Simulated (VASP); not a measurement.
**A VASP study of Fe (PBEsol): structure first, properties next**

Wanted: the relaxed cell of Fe and its properties. The steps: magnetic start: ferromagnetic, magnetic start: antiferromagnetic within the cell, magnetic start: antiferromagnetic, q = (0, 0, 1/2), magnetic start: antiferromagnetic, q = (1/2, 1/2, 1/2), magnetic start: antiferromagnetic, q = (1/2, 1/2, 0), the orders side by side, relaxing cell and atoms (PBEsol), single point with fields (PBEsol), band structure (PBEsol), total and projected DOS (PBEsol), electric field gradients (PBEsol) and bands along the symmetry lines (PBEsol) with a changed input. This is not the structure that Fe takes at ambient conditions. The start is a computed cell from the Materials Project.

Main program and level: VASP 6.6.1; PBEsol, spin-polarised from a ferromagnetic start; plane waves and PAW (Fe), in the first sound run; inputs show where later runs differ.

It derives from a form of Fe that is not the ambient one, so the starting crystal is not the ambient structure.

### Step 1. The structure

Symmetry: P6_3/mmc, No. 194, hexagonal system. The conventional cell has a = 2.434 Å, b = 2.434 Å, c = 3.842 Å, α = 90.00°, β = 90.00°, γ = 120.00°. Nearest to Fe lie 12 Fe at 2.38 to 2.43 Å.

### Step 2. Magnetic start: ferromagnetic

The properties of a magnet depend on its order, so a few collinear patterns are compared first on the cell as listed, beginning with all moments parallel. PBEsol restores the gradient expansion of exchange and is tuned for the cells of solids.

INCAR

```
SYSTEM = Fe
PREC = Accurate
ENCUT = 400
EDIFF = 1E-06
NELM = 100
ISMEAR = 1
SIGMA = 0.2
LREAL = .FALSE.
ALGO = Normal
GGA = PS
NBANDS = 19
ISPIN = 2
MAGMOM = 3 3
LASPH = .TRUE.
LMAXMIX = 4
LORBIT = 11
LWAVE = .FALSE.
LCHARG = .FALSE.
KPAR = 4
ISIF = 2
```

POSCAR

```
Fe
1.0
    2.4341575853      0.0000000000      0.0000000000
   -1.2170787927      2.1080423057      0.0000000000
    0.0000000000      0.0000000000      3.8419344700
Fe
2
Direct
    0.3333333300      0.6666666700      0.2500000000
    0.6666666700      0.3333333300      0.7500000000
```

KPOINTS

```
Automatic mesh
0
Gamma
10 10 6
0 0 0
```

The projector-augmented-wave data sets are Fe (PBE family, release 64).

Launch:

```
mpirun -np 4 vasp_std
```

Log:

```text
[banner, memory and clock lines left out]
running    4 mpi-ranks, on    1 nodes
 distrk:  each k-point on    1 cores,    4 groups
 distr:  one band on    1 cores,    1 groups

 POSCAR found type information on POSCAR Fe
 POSCAR found :  1 types and       2 ions
|                                                                             |
|               ----> ADVICE to this user running VASP <----                  |
|                                                                             |
|     You enforced a specific xc type in the INCAR file but a different       |
|     [... a line on the potential file left out ...]
|     I HOPE YOU KNOW WHAT YOU ARE DOING!                                     |
|                                                                             |

 LDA part: xc-table for (Slater+PW92), standard interpolation
 POSCAR, INCAR and KPOINTS ok, starting setup
 FFT: planning ... GRIDC
 FFT: planning ... GRID_SOFT
 FFT: planning ... GRID
 WAVECAR not read
 entering main loop
       N       E                     dE             d eps       ncg     rms          rms(c)
DAV:   1     0.645856088753E+02    0.64586E+02   -0.60548E+03  4555   0.926E+02
DAV:   2    -0.164820400190E+02   -0.81068E+02   -0.72486E+02  4313   0.189E+02
DAV:   3    -0.191890684652E+02   -0.27070E+01   -0.25922E+01  4789   0.435E+01
DAV:   4    -0.192079052151E+02   -0.18837E-01   -0.18828E-01  4724   0.343E+00
DAV:   5    -0.192081080137E+02   -0.20280E-03   -0.20279E-03  4808   0.337E-01    0.222E+01
DAV:   6    -0.178034684281E+02    0.14046E+01   -0.64526E+00  4602   0.547E+01    0.293E+00
DAV:   7    -0.178625443127E+02   -0.59076E-01   -0.41343E-01  5273   0.106E+01    0.285E+00
DAV:   8    -0.178579815227E+02    0.45628E-02   -0.57904E-03  5184   0.130E+00    0.113E+00
DAV:   9    -0.178564046847E+02    0.15768E-02   -0.35437E-03  5867   0.977E-01    0.766E-01
DAV:  10    -0.178578437799E+02   -0.14391E-02   -0.35880E-03  6144   0.102E+00    0.160E-01
DAV:  11    -0.178584672090E+02   -0.62343E-03   -0.43336E-04  6299   0.375E-01    0.970E-02
DAV:  12    -0.178583711108E+02    0.96098E-04   -0.39816E-05  5758   0.682E-02    0.443E-02
DAV:  13    -0.178582764799E+02    0.94631E-04   -0.10109E-05  5579   0.528E-02    0.337E-02
DAV:  14    -0.178582814251E+02   -0.49452E-05   -0.28498E-06  4289   0.355E-02    0.135E-02
DAV:  15    -0.178582830881E+02   -0.16630E-05   -0.60627E-07  2727   0.149E-02    0.617E-03
DAV:  16    -0.178582835571E+02   -0.46904E-06   -0.45500E-07  2347   0.991E-03
   1 F= -.17858284E+02 E0= -.17857221E+02  d E =-.318640E-02  mag=     0.0000
```

It took 9 s on 4 MPI ranks of Intel Xeon Platinum 8259CL at 2.50GHz (Skylake/Cascade Lake), shared host; peak memory 0.51 GiB; 34 s of CPU time.

Lines that name or quote the potential files are left out of all logs, and their timing lines are given in words.

OUTCAR, selected parts (step 2):

```text
ion  position               nearest neighbor table
   1  0.333  0.667  0.250-   2 2.38   2 2.38   2 2.38   2 2.38   2 2.38   2 2.38
   2  0.667  0.333  0.750-   1 2.38   1 2.38   1 2.38   1 2.38   1 2.38   1 2.38

  LATTYP: Found a hexagonal cell.
 ALAT       =     2.4341575853
 C/A-ratio  =     1.5783425417

 Subroutine GETGRP returns: Found 24 space group operations
 (whereof 12 operations were pure point group operations)

The static configuration has the point symmetry D_3d.
 The point group associated with its full space group is D_6h.

 Found     56 irreducible k-points:

   k-points           NKPTS =     56   k-points in BZ     NKDIM =     56   number of bands    NBANDS=     19

   dimension x,y,z NGX =    16 NGY =   16 NGZ =   28
   dimension x,y,z NGXF=    32 NGYF=   32 NGZF=   56

   ENCUT  =  400.0 eV  29.40 Ry    5.42 a.u.   3.97  3.97  6.27*2*pi/ulx,y,z

   NELECT =      16.0000    total number of electrons

 k-points in reciprocal lattice and weights: Automatic mesh
   0.00000000  0.00000000  0.00000000       0.002
   0.10000000 -0.00000000  0.00000000       0.010
   0.20000000 -0.00000000  0.00000000       0.010
   0.30000000  0.00000000  0.00000000       0.010
   0.40000000  0.00000000  0.00000000       0.010
   0.50000000  0.00000000  0.00000000       0.005
   0.10000000  0.10000000  0.00000000       0.010
   0.20000000  0.10000000  0.00000000       0.020
   0.30000000  0.10000000  0.00000000       0.020
[...]
0.40000000  0.20000000  0.50000000       0.010
   0.30000000  0.30000000  0.50000000       0.010

 average (electrostatic) potential at core
       1 -42.1575       2 -42.1575

 E-fermi :   7.1379

 spin component 1
 k-point     1 :       0.0000    0.0000    0.0000
  band No.  band energies     occupation
    ...
      5       5.5293      1.00000
      6       5.8866      1.00000
      7       5.8866      1.00000
      8       6.2359      1.00000
      9       6.2359      1.00000
     10       7.6662     -0.00060
     11       7.8839     -0.00000
     12       7.8839     -0.00000
     13      16.2421      0.00000
     14      29.2615      0.00000
    ...

 k-point     2 :       0.1000   -0.0000    0.0000
  band No.  band energies     occupation
    ...
      6       5.8264      1.00000
      7       5.8760      1.00000
      8       6.0763      1.00000
      9       6.0902      1.00000
     10       6.4117      1.00000
     11       7.9537     -0.00000
     12       9.7620     -0.00000
     13      16.2594      0.00000
     14      27.6696      0.00000
     15      30.5548      0.00000
    ...

 k-point     3 :       0.2000   -0.0000    0.0000
  band No.  band energies     occupation
    ...
      6       5.7590      1.00000
      7       6.0787      1.00000
      8       6.2086      1.00000
      9       6.3772      1.00000
     10       6.5943      1.00041
     11       8.0869     -0.00000
     12      12.0136      0.00000
     13      16.3361      0.00000
     14      23.5495      0.00000
     15      27.9525      0.00000
    ...

 k-point     4 :       0.3000    0.0000    0.0000
  band No.  band energies     occupation
    ...
      4       4.3253      1.00000
      5       5.4091      1.00000
      6       5.5441      1.00000
      7       5.8129      1.00000
      8       7.0210      0.91298
      9       7.1866      0.30047
     10       7.2903      0.02037
     11       8.1957     -0.00000
     12      14.4608      0.00000
     13      16.2996      0.00000
    ...

 k-point     5 :       0.4000    0.0000    0.0000
  band No.  band energies     occupation
    ...
      3       2.9717      1.00000
      4       4.6439      1.00000
      5       5.1559      1.00000
      6       5.6127      1.00000
      7       5.8571      1.00000
      8       7.7241     -0.00014
      9       7.9414     -0.00000
     10       8.2569     -0.00000
     11       8.5017     -0.00000
     12      14.3046      0.00000
    ...

 k-point     6 :       0.5000    0.0000    0.0000
  band No.  band energies     occupation
    ...
      3       2.7655      1.00000
      4       4.9767      1.00000
      5       5.0646      1.00000
      6       5.5383      1.00000
      7       6.0115      1.00000
      8       7.9914     -0.00000
      9       8.2326     -0.00000
     10       8.2758     -0.00000
     11       9.9122     -0.00000
     12      12.1239      0.00000
    ...

  Total       -0.2319652     -0.2319652     -0.4361902      0.0000000     -0.0000000      0.0000000
  in kB      -18.8519111    -18.8519111    -35.4493704      0.0000000     -0.0000000      0.0000000
  external PRESSURE =     -24.3843976 kB  Pullay stress =       0.0000000 kB

  energy-cutoff  :      400.00
  volume of cell :       19.71
      direct lattice vectors                 reciprocal lattice vectors
     2.434157585  0.000000000  0.000000000     0.410819746  0.237186891  0.000000000
    -1.217078793  2.108042306  0.000000000     0.000000000  0.474373781  0.000000000
     0.000000000  0.000000000  3.841934470     0.000000000  0.000000000  0.260285543

 POSITION                                       TOTAL-FORCE (eV/Angst)
 -----------------------------------------------------------------------------------
     -0.00000      1.40536      0.96048         0.000000      0.000000      0.000000
      1.21708      0.70268      2.88145        -0.000000      0.000000      0.000000
 -----------------------------------------------------------------------------------
    total drift:                                0.000000     -0.000000     -0.000000

  FREE ENERGIE OF THE ION-ELECTRON SYSTEM (eV)
  ---------------------------------------------------
  free  energy   TOTEN  =       -17.8582835571 eV

  energy  without entropy=      -17.8550971618  energy(sigma->0) =      -17.85722143

 total charge
# of ion       s       p       d       tot
------------------------------------------
    1        0.555   0.676   6.373   7.604
    2        0.555   0.676   6.373   7.604
--------------------------------------------------
tot          1.110   1.352  12.745  15.208

 magnetization (x)
# of ion       s       p       d       tot
------------------------------------------
    1       -0.000  -0.000   0.000   0.000
    2       -0.000  -0.000   0.000   0.000
--------------------------------------------------
tot         -0.000  -0.000   0.001   0.001

[... 6 further parts left out ...]
```

The k-mesh is coarse for a metal. The PAW data sets were made with PBE, which is usual practice but a small mismatch for other functionals. At this level the cell is under a tension of 2.4 GPa, so at these settings it is away from equilibrium.

This step gave:

```
SCF cycles                             : 16
electrons                              : 16
bands                                  : 19
irreducible k-points                   : 56
symmetry operations                    : 24
free energy (TOTEN)                    : -17.86 eV
energy at zero smearing                : -17.86 eV
Fermi energy                           : 7.138 eV
pressure                               : -2.438 GPa
metallic, judged on the points sampled : yes
```

The spin moment in the PAW sphere vanishes on all atoms.

The moments fall under 0.1 μB, and the mesh shows no gap.

### Step 3. Magnetic start: antiferromagnetic within the cell

This step: PBEsol, spin-polarised from an antiferromagnetic start; plane waves and PAW (Fe) (VASP 6.6.1).

Next, a pattern with opposite moments.

INCAR: that of step 2 with these lines changed.

```diff
@@ -10,5 +10,5 @@
 GGA = PS
-NBANDS = 19
+NBANDS = 15
 ISPIN = 2
-MAGMOM = 3 3
+MAGMOM = 3 -3
 LASPH = .TRUE.
```

POSCAR is that of step 2.

KPOINTS is that of step 2.

Launch:

```
mpirun -np 4 vasp_std
```

Log:

```text
[banner, memory and clock lines left out]
running    4 mpi-ranks, on    1 nodes
 distrk:  each k-point on    1 cores,    4 groups
 distr:  one band on    1 cores,    1 groups

 POSCAR found type information on POSCAR Fe
 POSCAR found :  1 types and       2 ions
 [... a notice as in an earlier step ...]

 LDA part: xc-table for (Slater+PW92), standard interpolation
 POSCAR, INCAR and KPOINTS ok, starting setup
 FFT: planning ... GRIDC
 FFT: planning ... GRID_SOFT
 FFT: planning ... GRID
 WAVECAR not read
 entering main loop
       N       E                     dE             d eps       ncg     rms          rms(c)
DAV:   1     0.645499587103E+02    0.64550E+02   -0.60708E+03  3472   0.118E+03
DAV:   2    -0.188541526353E+02   -0.83404E+02   -0.74410E+02  3367   0.229E+02
DAV:   3    -0.204642717921E+02   -0.16101E+01   -0.15580E+01  4130   0.456E+01
DAV:   4    -0.204744073891E+02   -0.10136E-01   -0.10134E-01  4074   0.310E+00
DAV:   5    -0.204745504757E+02   -0.14309E-03   -0.14309E-03  4179   0.369E-01    0.210E+01
DAV:   6    -0.178701318633E+02    0.26044E+01   -0.11537E+01  3787   0.731E+01    0.561E+00
DAV:   7    -0.178194945599E+02    0.50637E-01   -0.74035E-01  4249   0.160E+01    0.451E+00
DAV:   8    -0.178255489287E+02   -0.60544E-02   -0.23740E-02  4899   0.308E+00    0.197E+00
DAV:   9    -0.178392846503E+02   -0.13736E-01   -0.34155E-02  5534   0.474E+00    0.124E+00
DAV:  10    -0.178563037700E+02   -0.17019E-01   -0.10433E-01  5180   0.781E+00    0.281E-01
DAV:  11    -0.178571604148E+02   -0.85664E-03   -0.58115E-03  4958   0.818E-01    0.241E-01
DAV:  12    -0.178578430740E+02   -0.68266E-03   -0.19190E-03  5725   0.941E-01    0.143E-01
DAV:  13    -0.178581661749E+02   -0.32310E-03   -0.64572E-03  5282   0.174E+00    0.848E-02
DAV:  14    -0.178582308837E+02   -0.64709E-04   -0.92047E-04  5608   0.512E-01    0.386E-02
DAV:  15    -0.178582603402E+02   -0.29457E-04   -0.37037E-04  5476   0.361E-01    0.283E-02
DAV:  16    -0.178582844631E+02   -0.24123E-04   -0.40052E-04  5843   0.396E-01    0.132E-02
DAV:  17    -0.178582940014E+02   -0.95383E-05   -0.90043E-05  5923   0.177E-01    0.992E-03
DAV:  18    -0.178583016080E+02   -0.76066E-05   -0.13127E-04  5478   0.225E-01    0.659E-03
DAV:  19    -0.178583073339E+02   -0.57259E-05   -0.22373E-04  5694   0.292E-01    0.378E-03
DAV:  20    -0.178583087842E+02   -0.14503E-05   -0.46113E-05  5647   0.118E-01    0.229E-03
DAV:  21    -0.178583090899E+02   -0.30573E-06   -0.24932E-05  4027   0.964E-02    0.142E-03
DAV:  22    -0.178583090573E+02    0.32601E-07   -0.24606E-06  2058   0.241E-02
   1 F= -.17858309E+02 E0= -.17857544E+02  d E =-.229503E-02  mag=    -0.0000
```

Wall time 12 s (4 MPI ranks); peak memory 0.49 GiB; 46 s of CPU time.

OUTCAR, selected parts (step 3):

```text
 Found     56 irreducible k-points:

   k-points           NKPTS =     56   k-points in BZ     NKDIM =     56   number of bands    NBANDS=     15

   NELECT =      16.0000    total number of electrons

 E-fermi :   7.1395

 spin component 1
 k-point     1 :       0.0000    0.0000    0.0000
  band No.  band energies     occupation
    ...
      5       5.5304      1.00000
      6       5.8936      1.00000
      7       5.8936      1.00000
      8       6.2343      1.00000
      9       6.2343      1.00000
     10       7.6663     -0.00062
     11       7.8871     -0.00000
     12       7.8871     -0.00000
     13      16.2428      0.00000
     14      29.2615      0.00000
    ...

 k-point     2 :       0.1000   -0.0000    0.0000
  band No.  band energies     occupation
    ...
      6       5.8235      1.00000
      7       5.8827      1.00000
      8       6.0837      1.00000
      9       6.0889      1.00000
     10       6.4153      1.00000
     11       7.9566     -0.00000
     12       9.7630     -0.00000
     13      16.2601      0.00000
     14      27.6697      0.00000
     15      30.5549      0.00000

 k-point     3 :       0.2000   -0.0000    0.0000
  band No.  band energies     occupation
    ...
      6       5.7582      1.00000
      7       6.0805      1.00000
      8       6.2007      1.00000
      9       6.3789      1.00000
     10       6.6036      1.00050
     11       8.0894     -0.00000
     12      12.0143      0.00000
     13      16.3367      0.00000
     14      23.5498      0.00000
     15      27.9526      0.00000

 k-point     4 :       0.3000    0.0000    0.0000
  band No.  band energies     occupation
    ...
      4       4.3250      1.00000
      5       5.4085      1.00000
      6       5.5456      1.00000
      7       5.8144      1.00000
      8       7.0087      0.94272
      9       7.1881      0.30108
     10       7.3040      0.00445
     11       8.1979     -0.00000
     12      14.4613      0.00000
     13      16.3002      0.00000
    ...

  Total       -0.2316711     -0.2316711     -0.4111330      0.0000000      0.0000000      0.0000000
  in kB      -18.8280158    -18.8280158    -33.4129577      0.0000000      0.0000000      0.0000000
  external PRESSURE =     -23.6896631 kB  Pullay stress =       0.0000000 kB

 POSITION                                       TOTAL-FORCE (eV/Angst)
 -----------------------------------------------------------------------------------
     -0.00000      1.40536      0.96048         0.000000     -0.000000      0.000000
      1.21708      0.70268      2.88145        -0.000000      0.000000      0.000000
 -----------------------------------------------------------------------------------
    total drift:                                0.000000     -0.000000     -0.000000

  FREE ENERGIE OF THE ION-ELECTRON SYSTEM (eV)
  ---------------------------------------------------
  free  energy   TOTEN  =       -17.8583090573 eV

  energy  without entropy=      -17.8560140304  energy(sigma->0) =      -17.85754405

 magnetization (x)
# of ion       s       p       d       tot
------------------------------------------
    1        0.000   0.001   0.114   0.116
    2       -0.000  -0.001  -0.114  -0.116
--------------------------------------------------
tot          0.000   0.000   0.000   0.000

[... 9 parts as in an earlier step ...]

[... 4 further parts left out ...]
```

This step gave:

```
SCF cycles   : 22
bands        : 15
Fermi energy : 7.139 eV
pressure     : -2.369 GPa
```

Spin moment in the PAW sphere by atom:

```
atom  spin moment in the PAW sphere (μB)
 Fe1                               0.116
 Fe2                              -0.116
```

The energy lies -0.2 meV an atom from the first pattern. The run ends antiferromagnetic with a largest moment of 0.12 μB, and the mesh shows no gap.

[end of part 1 of 5]

[Lines on the potential files, build, host, timing and source positions are cut from VASP's logs without a mark.]

[Logs are printed without paths, hosts, clocks, repeated set-up lines and the standing remarks that a program may print on its own settings, such as how far it seeks lower states.]

[Hosts, paths, dates, database ids (printed as entryN), source tags and the programs' standing remarks are cut or masked in the printed files.]

[A measured line is paired with the nearest computed mode of its activity, which favours agreement.]

[In band tables of VASP the shares of atoms and orbitals are scaled to a sum of 1 inside the atoms' spheres.]
